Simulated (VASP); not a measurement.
# SO₂F₂: convergence, atomisation energy

SO₂F₂, molecule in box, 5 atoms in the cell. PBE; PAW potentials O, S, F (PBE set). VASP 6.6.1.

Wanted: atomisation energy within 0.03 eV.

Vacuum between images (Å): 10; Starting geometry: molecule relaxed first with the same functional.

The series start from Cutoff ENCUT (eV): 525; box of the atom (Å): 12; SIGMA of the atom: 0.002; ALGO of the atom: All; vacuum between images (Å): 10; PREC: Accurate; LASPH: .TRUE.; LREAL: .FALSE.. Each series keeps the choices made before it, and each single choice may use up half of a tolerance. Times cover all steps of a run.

## Cutoff ENCUT (eV)

| Cutoff ENCUT (eV) | Atomisation energy (eV) |
|---|---|
| 320 | 19.607 |
| 400 | 19.096 |
| 460 | 18.990 |
| 525 | 18.968 |
| 600 | 18.983 |
| 725 | 19.001 |
| 925 (reference) | 19.003 |

Chosen: 725, the loosest value from which every tighter one stays within half of the tolerance.

## Box of the atom (Å)

| Box of the atom (Å) | Atomisation energy (eV) |
|---|---|
| 6 | 19.063 |
| 8 | 19.005 |
| 10 | 19.001 |
| 12 | 19.001 |
| 15 (reference) | 19.001 |

Chosen: 8.

## All choices together

| Input | Atomisation energy (eV) |
|---|---|
| program defaults with spin kept, smaller boxes (naive) | 20.270 |
| chosen settings | 19.005 |
| reference settings throughout | 19.004 |

The chosen settings stay within the tolerance of the reference run, but the reference itself isn't shown to be converged in: SIGMA of the atom, vacuum between images (Å).

## The input

INCAR.step1:
```
PREC = Accurate ; ENCUT = 725
EDIFF = 1E-6 ; ISMEAR = 0
SIGMA = 0.002 ; LREAL = False
LASPH = True ; ALGO = All
NELM = 300 ; LWAVE = False
LCHARG = False ; GGA = PE
ISYM = 0 ; ISPIN = 2
MAGMOM = 2 ; ISEARCH = 1
LMAXMIX = 4 ; NBANDS = 9
```

INCAR.step3, as INCAR.step1 but for:
```
- MAGMOM = 2
- NBANDS = 9
+ MAGMOM = 1
+ NBANDS = 10
```

INCAR.step4:
```
PREC = Accurate ; ENCUT = 725
EDIFF = 1E-6 ; ISMEAR = 0
SIGMA = 0.01 ; LREAL = False
LASPH = True ; ALGO = Normal
NELM = 120 ; LWAVE = False
LCHARG = False ; GGA = PE
ISYM = 0 ; IBRION = 2
NSW = 40 ; EDIFFG = -0.01
```

KPOINTS:
```
Automatic mesh
0
Gamma
  1 1 1
  0 0 0
```

POSCAR.step1:
```
O
1.0
    8.0000000000      0.0000000000      0.0000000000
    0.0000000000      8.4000000000      0.0000000000
    0.0000000000      0.0000000000      8.8000000000
O
1
Direct
    0.5000000000      0.5000000000      0.5000000000
```

POSCAR.step2:
```
S
1.0
    8.0000000000      0.0000000000      0.0000000000
    0.0000000000      8.4000000000      0.0000000000
    0.0000000000      0.0000000000      8.8000000000
S
1
Direct
    0.5000000000      0.5000000000      0.5000000000
```

POSCAR.step3:
```
F
1.0
    8.0000000000      0.0000000000      0.0000000000
    0.0000000000      8.4000000000      0.0000000000
    0.0000000000      0.0000000000      8.8000000000
F
1
Direct
    0.5000000000      0.5000000000      0.5000000000
```

POSCAR.step4:
```
SO2F2
1.0
   12.3100000000      0.0000000000      0.0000000000
    0.0000000000     12.3100000000      0.0000000000
    0.0000000000      0.0000000000     12.3100000000
O S F
2 1 2
Direct
    0.4690978844      0.4657751348      0.5931983333
    0.5937841659      0.4073536780      0.4420119446
    0.5070812769      0.4698530785      0.4846493996
    0.4062158341      0.4560437524      0.4068016667
    0.5282114401      0.5926463220      0.4546299611
```

Commands (each step's output is kept before the next begins):
```
cat potpaw_PBE.64/O/POTCAR > POTCAR
cp INCAR.step1 INCAR
cp POSCAR.step1 POSCAR
mpirun -np 4 vasp_gam > vasp.out
cat potpaw_PBE.64/S/POTCAR > POTCAR
rm WAVECAR CHG
cp POSCAR.step2 POSCAR
mpirun -np 4 vasp_gam > vasp.out
cat potpaw_PBE.64/F/POTCAR > POTCAR
rm WAVECAR CHG
cp INCAR.step3 INCAR
cp POSCAR.step3 POSCAR
mpirun -np 4 vasp_gam > vasp.out
cat potpaw_PBE.64/O/POTCAR potpaw_PBE.64/S/POTCAR potpaw_PBE.64/F/POTCAR > POTCAR
rm WAVECAR CHG
cp INCAR.step4 INCAR
cp POSCAR.step4 POSCAR
mpirun -np 4 vasp_gam > vasp.out
```

The chosen input took VASP 6.6.1 154 s on 4 cores (Intel Xeon 6975P-C (Granite Rapids)), a shared host.

## An input that fails: box of the atom far too small (3.5 A)

It runs to its end, but against the unchanged starting input it is off by 2.050 eV in the atomisation energy.

Box of the free atom (Å): 12 becomes 3.5.

Changes against the starting input:
```
(POSCAR.step1)
-   12.0000000000      0.0000000000      0.0000000000
-    0.0000000000     12.4000000000      0.0000000000
-    0.0000000000      0.0000000000     12.8000000000
+    3.5000000000      0.0000000000      0.0000000000
+    0.0000000000      3.9000000000      0.0000000000
+    0.0000000000      0.0000000000      4.3000000000
(POSCAR.step2)
-   12.0000000000      0.0000000000      0.0000000000
-    0.0000000000     12.4000000000      0.0000000000
-    0.0000000000      0.0000000000     12.8000000000
+    3.5000000000      0.0000000000      0.0000000000
+    0.0000000000      3.9000000000      0.0000000000
+    0.0000000000      0.0000000000      4.3000000000
(POSCAR.step3)
-   12.0000000000      0.0000000000      0.0000000000
-    0.0000000000     12.4000000000      0.0000000000
-    0.0000000000      0.0000000000     12.8000000000
+    3.5000000000      0.0000000000      0.0000000000
+    0.0000000000      3.9000000000      0.0000000000
+    0.0000000000      0.0000000000      4.3000000000
```
